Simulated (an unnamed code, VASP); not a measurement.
## TaAu (Ta-Au-Au-Ta stack, (111) layers) in two plane-wave programs

One calculation is typed for both programs; each brings its own data sets. How far apart do they land? The cell is taken from a series of runs on this material, whose earlier steps may have relaxed, scaled, displaced or heated it; both programs get it as it stands.

Calculated with the unnamed code; plane waves, with VASP 6.6.1 beside it; LDA.

## (1) The structure

The cell holds 4 atoms: 2 Ta and 2 Au. Cell: a = 2.817 Å, b = 2.817 Å, c = 37.934 Å, α = 90.0°, β = 90.0°, γ = 120.0°. It derives from TaAu. Vacuum lies along c.

## (2) the unnamed code: zone-centre phonons, LDA

The unnamed code runs on its PAW soft_1 files.

Second derivatives magnify differences that forces hide, and they need a tight electronic threshold.

input.yaml

```yaml
crystal:
  lattice:
    - [2.817071638, 0.0, 0.0]
    - [-1.408535819, 2.4396556028, 0.0]
    - [0.0, 0.0, 37.9335366104]
  atoms:
    - { symbol: Ta, position: [0.0, 0.0, 0.1449549804] }
    - { symbol: Au, position: [0.3333333333, 0.6666666667, 0.2057671445] }
    - { symbol: Au, position: [0.6666666667, 0.3333333333, 0.2705071925] }
    - { symbol: Ta, position: [0.0, 0.0, 0.3313193566] }
  periodic: [true, true, false]
kpoints:
  mp_grid: { grid: [6, 6, 1] }
hamiltonian:
  xc: lda
  pseudopotentials: { kind: paw, paw: { folder: soft_1 }, xc_functional: pbe }
scf:
  occupations: { method: methfessel_paxton, width: 0.2 }
output:
  eigenvalues: true
phonons:
  method: dfpt
  qmesh: [2, 2, 1]
  temperatures: { t_max: 1000, t_step: 50 }
  qpath:
    path:
      - [0.0, 0.0, 0.0]
      - [0.5, 0.0, 0.0]
      - [0.33333333, 0.33333333, 0.0]
      - [0.0, 0.0, 0.0]
    npoints: 10
```

On the command line:

```console
dft run input.yaml --threads 4 --pin off --max-ram 12288MiB --backend cpu --events-out ev --progress --plain --runs-dir out
```

Numbers of over 12 decimals in the logs are rounded to 6 here.

The log of the run:

```text
Warning: crystal.symmetry: narrowed to the stabiliser of the run's FFT grids — unitary ops 12 → 6. A phonons.method: dfpt run fills in the rows of the dynamical matrix that it does not solve by its symmetry operations, which is exact only for operations that map its FFT grids onto themselves: filled in by any other, the frequencies could depend on the order in which like atoms are typed, or, by more than the grids' own error, on where the crystal sits among the grids' points. Excluded: 6 operations. The run can therefore solve more perturbations, solve them on more k-points, or both, and cost more. [rest of the remark cut]
Engine: dft, aarch64-unknown-linux-gnu
Pseudopotentials: kind: paw
Pseudopotential: Ta, paw, valence charge 13, recommended cutoff 420 eV (normal), soft_1/Ta.paw
Pseudopotential: Au, paw, valence charge 19, recommended cutoff 420 eV (normal), soft_1/Au.paw
Functional definition: SPW92
  exchange = slater_x
  correlation = pw_c
Crystal: 4 atoms, lattice volume = 260.705 Å³
Basis set: ecut = 420 eV, 5155 PW (Γ), exchange–correlation on 40×40×512 points (8 copies of the dense FFT grid, shifted against one another)
Bands: 39, of which v1, the nominal top of the filled ones, is band 32 counted from 1 (31 counted from 0)
Symmetry: 12 space group operations
k-points: 7 of 36 (irreducible under 6 space group operations, time reversal used)
Non-local potential: Ta, projectors of the file, l = 0: 3, l = 1: 2, l = 2: 2, l = 3: 1
Non-local potential: Au, projectors of the file, l = 0: 3, l = 1: 2, l = 2: 2, l = 3: 1
PAW form: soft (Blöchl's): semilocal exchange-correlation on the pseudo side does not see the compensation charge
PAW frozen core: Ta, regenerated for the run's functional, and the local potential with it (the file was generated under x = pbe(κ = 0.804, μ = 0.219515), c = pbe(β = 0.066725))
PAW frozen core: Au, regenerated for the run's functional, and the local potential with it (the file was generated under x = pbe(κ = 0.804, μ = 0.219515), c = pbe(β = 0.066725))
PAW one-centre angular grid: Ta, 590 points (default); XC on 64 Gauss nodes
PAW one-centre angular grid: Au, 590 points (default); XC on 64 Gauss nodes
Initial density: superposition of atomic densities (neutral atoms: chi_scale 0, normalization atom)
Initial wavefunctions: pseudopotential atomic-orbital guess
Functional: x = slater, c = lda
SCF iter   1: F=—  HF=-45102.528865 eV  |F-HF|=—  |Δ(HF+E_count)|=         —  Δρ=8.49e-2  dr2=1.04e2  ethr=3.10e-3  ⟨swp⟩=13.7  Hψ=1999  notcnv=0
preconditioner: auto → LDOS  [metal: Δε(μ)=0.061 eV  Ē_g=5.576 eV  σ=0.200 eV  W_gap=0.26  n_scr=26 (ndim 8)  ℏωp=13.0 eV  f_vac=0.690  D(μ)=6.18/eV (n_scr^D=24)  β→1.0]
SCF iter   2: F=—  HF=-45098.308705 eV  |F-HF|=—  |Δ(HF+E_count)|=    4.22e0  S|Δr|=    0.00e0  Δρ=3.83e-2  dr2=2.26e1  ethr=3.10e-3  ⟨swp⟩=4.1  Hψ=810  notcnv=0  defer=6
SCF iter   3: F=—  HF=-45097.629865 eV  |F-HF|=—  |Δ(HF+E_count)|=   6.79e-1  S|Δr|=    0.00e0  Δρ=2.78e-2  dr2=4.38e0  ethr=3.10e-3  ⟨swp⟩=4.6  Hψ=819  notcnv=0  defer=5
SCF iter   4: F=—  HF=-45096.673981 eV  |F-HF|=—  |Δ(HF+E_count)|=   9.56e-1  S|Δr|=    0.00e0  Δρ=5.59e-3  dr2=3.96e-1  ethr=3.10e-3  ⟨swp⟩=4.0  Hψ=766  notcnv=0  defer=6
SCF iter   5: F=—  HF=-45096.640331 eV  |F-HF|=—  |Δ(HF+E_count)|=   3.37e-2  S|Δr|=    0.00e0  Δρ=1.69e-3  dr2=1.55e-2  ethr=6.19e-4  ⟨swp⟩=3.1  Hψ=561  notcnv=0  defer=6
SCF iter   6: F=—  HF=-45096.638612 eV  |F-HF|=—  |Δ(HF+E_count)|=   1.72e-3  S|Δr|=    0.00e0  Δρ=6.23e-4  dr2=1.28e-3  ethr=2.43e-5  ⟨swp⟩=4.3  Hψ=655  notcnv=0  defer=6
SCF iter   7: F=—  HF=-45096.638455 eV  |F-HF|=—  |Δ(HF+E_count)|=   1.57e-4  S|Δr|=    0.00e0  Δρ=1.73e-4  dr2=5.53e-5  ethr=2.01e-6  ⟨swp⟩=3.3  Hψ=587  notcnv=0  defer=6
SCF iter   8: F=—  HF=-45096.638521 eV  |F-HF|=—  |Δ(HF+E_count)|=   6.66e-5  S|Δr|=    0.00e0  Δρ=5.85e-5  dr2=2.09e-5  ethr=8.64e-8  ⟨swp⟩=3.9  Hψ=596  notcnv=0  defer=6
SCF iter   9: F=—  HF=-45096.638532 eV  |F-HF|=—  |Δ(HF+E_count)|=   1.11e-5  S|Δr|=    0.00e0  Δρ=1.28e-5  dr2=7.22e-7  ethr=3.27e-8  ⟨swp⟩=2.6  Hψ=385  notcnv=0  defer=6
SCF iter  10: F=—  HF=-45096.638784 eV  |F-HF|=—  |Δ(HF+E_count)|=   2.51e-4  S|Δr|=    0.00e0  Δρ=5.38e-6  dr2=7.44e-8  ethr=1.13e-9  ⟨swp⟩=4.1  Hψ=692  notcnv=0  defer=6
SCF iter  11: F=—  HF=-45096.638784 eV  |F-HF|=—  |Δ(HF+E_count)|=   4.73e-8  S|Δr|=    0.00e0  Δρ=1.50e-6  dr2=4.99e-9  ethr=1.16e-10  ⟨swp⟩=3.4  Hψ=635  notcnv=0  defer=6
SCF iter  12: F=—  HF=-45096.638784 eV  |F-HF|=—  |Δ(HF+E_count)|=   3.25e-8  S|Δr|=    0.00e0  Δρ=4.21e-7  dr2=7.20e-10  ethr=7.80e-12  ⟨swp⟩=3.6  Hψ=645  notcnv=0  defer=6
SCF iter  13: F=—  HF=-45096.638784 eV  |F-HF|=—  |Δ(HF+E_count)|=   2.59e-9  S|Δr|=    0.00e0  Δρ=1.12e-7  dr2=2.06e-11  ethr=1.12e-12  ⟨swp⟩=3.9  Hψ=597  notcnv=0  defer=6
SCF iter  14: F=-45096.638784 eV  HF=-45096.638784 eV  |F-HF|=5.38e-10  |Δ(HF+E_count)|=  8.15e-10  S|Δr|=    0.00e0  Δρ=2.34e-8  dr2=2.60e-12  ethr=1.00e-12  ⟨swp⟩=21.4  Hψ=2317  notcnv=0
SCF 1 converged in 14 iterations: F = -45096.638784 eV  dr2 = 2.60e-12
  greatest PAW one-centre occupation: 1.001 electrons in one spin orbital (limit 2), on the Au atom at site 2 (counted from 0), in its partial waves of l = 0
phonons: the bands overlap, so this run is a metal and interpolates without the dipole-dipole term. If the crystal is really an insulator or semiconductor, its LO-TO splitting is missing
NSCF: frozen V_eff on 7 k-points
NSCF: frozen V_eff on 13 k-points
DFPT response loops at q = (0, 0, 0) (fractional): preconditioner auto → none (partly filled bands, converged f_vac=0.692); β = 0.50; Broyden in place of MSR1
NSCF: frozen V_eff on 26 k-points
DFPT response loops at q = (0, -0.5, 0) (fractional): mixed as the last ones told, above
SCF converged after 14 iterations
Stability not checked: this state was not tested for a lower state beside it, because cold or Methfessel-Paxton smearing, or corrected tetrahedra, fill the levels in a way that the test cannot read (fill_not_monotonic; see scf.lower_state_search)
Free energy (F): -45096.638784 eV
Harris-Foulkes:  -45096.638784 eV  (|F-HF|=5.38e-10)
Internal energy: -45096.663923 eV  (E = F + TS)
E sigma→0 (E₀):  -45096.645068 eV
Entropy (-TS):   0.025139 eV (6.285 meV/atom)
Fermi energy:    -5.620407 eV
Step filling:    the computed levels leave a gap of 0.1123 eV = 0.6 smearing widths at the electron count; against every level under it full and every level over it empty, smearing changes F+E_penalty+E_count by +8.495 meV and its σ→0 estimate by +2.210 meV
--- Per-component energies (eV) ---
  E_band       = -2282.581558
  E_kinetic    = 1945.833362
  E_local      = -361639.629169  (includes V_loc(G=0)·N_el)
  E_nonlocal   = 196.434153
  E_hartree    = 179611.040006
  E_xc         = -1065.798233
  E_vxc        = -991.415099  (∫ρ·V_xc dr)
  E_paw        = -35009.121194  (= ΣΔE_a)
  E_vpaw       = -1015.888418  (= ΣTr[D̂ρ^β])
  E_aug_tail   = 0.003238  (compensation charges beyond the density's cutoff)
  E_ewald      = 170863.010428
  E_core_change = 1.563486  (= ΣΔE_core)
  E_smearing   = 0.025139  (= −TS)
  E_closure    = -0.000000  (closes the sum)
  Σ components = -45096.638784   (vs F -45096.638784, Δ=0.00e0)
--- Band table (eV; the first three rows and the last of 7) ---
  k-point 0: bands = [... 28 lower, -8.7998, -8.6671, -7.0029, -5.8884, -5.5118, -4.7866, -4.7866, -4.7743, ... 3 higher]
  k-point 1: bands = [... 28 lower, -8.8082, -8.1916, -6.0447, -5.8660, -5.8308, -5.4958, -5.2658, -3.7196, ... 3 higher]
  k-point 2: bands = [... 28 lower, -8.4080, -8.0003, -6.4956, -5.9840, -5.0142, -4.0940, -3.6065, -2.2686, ... 3 higher]
  k-point 6: bands = [... 28 lower, -5.8492, -5.8492, -5.8069, -5.8069, -5.5067, -5.5067, -3.6418, -3.1326, ... 3 higher]
--- Phonons (Γ-DFPT): 8 representative perturbations + reference (Σ response iterations 46) ---
  ASR residual: 4.898e-4 → 0.000e0 eV/Å²; symmetrization residual: 9.713e-5 eV/Å²
  The last average, over the group as it would stand without the narrowing to the FFT grids, took up to 4.718e-5 eV/Å² of the zone centre's force constants
  ASR residual per site (eV/Å²): 3.94e-4 3.16e-4 3.72e-4 4.90e-4
  Γ frequencies (cm⁻¹): -16.36 -16.36 0.00 0.00 0.00 64.75 64.75 66.45 68.35 68.35 130.55 142.24
--- Phonons (arbitrary-q DFPT): 2 irreducible q on the 2×2×1 mesh ---
  q = [0.0000, 0.0000, 0.0000] (star 1, of the zone-centre solve; hermiticity 2.28e-5, symmetrization 4.85e-13, taken by the last average 5.53e-6): -16.36 -16.36 -0.00 -0.00 0.00 64.75 64.75 66.45 68.35 68.35 130.55 142.24
  q = [0.0000, -0.5000, 0.0000] (star 3, 12 solved perturbations on 13 of 36 k-point pairs; hermiticity 1.78e-5, symmetrization 5.12e-6, taken by the last average 7.24e-6): 63.48 82.11 82.57 87.36 100.06 120.54 131.14 133.80 134.31 150.78 170.56 171.48
  sum rule: each row above includes the acoustic sum rule's correction from the zone centre's row sums; it moved no ω² by more than (0.86 cm⁻¹)²
  mesh force constants: q→R imaginary residual 1.30e-17; ASR residual 4.898e-4 → 0.000e0 eV/Å²; symmetrization residual 8.882e-15 eV/Å²
  interpolated dispersion: 31 rows × 12 modes
  density of states and harmonic sums: on the 26×26×1 q-mesh, interpolated from the force constants of a 2×2×1 supercell (no non-analytic term)
  largest difference from the sums on the solved wave vectors: F 2.72e-1 eV, S 3.78e-4 and C_V 1.06e-4 eV/K
  zero-point energy: 0.079765 eV/cell   skipped modes (ω ≤ 0): 7, of them read as no rigid motion or as one in doubt: 4 (2.071e-2 modes/cell left out, lowest -16.36 cm⁻¹)   left out of the sums: 2.10e-3 of the cell's modes: C_V's classical limit lies that fraction below 3 k_B per atom; for a crystal, a wire or a layer, F and S can be off by more, and a phonons.interpolated_qmesh denser along its periods is the remedy for the sampling
```

Elapsed: 2 min, on 4 threads of Arm Neoverse V1, shared host; peak memory 0.97 GiB.

The column dr2 measures how far the density is from self-consistency, as an energy; F and HF (Harris–Foulkes) agree once it is small.

(Part 1 of 3 ends here.)

[Lines on the potential files, build, host, timing and source positions are cut from VASP's logs without a mark.]

[Logs are printed without paths, hosts, clocks, repeated set-up lines and the standing remarks that a program may print on its own settings, such as how far it seeks lower states.]

[Hosts, paths, dates, database ids (printed as entryN), source tags and the programs' standing remarks are cut or masked in the printed files.]

[VASP runs that did not converge can be left out without a line of their own.]
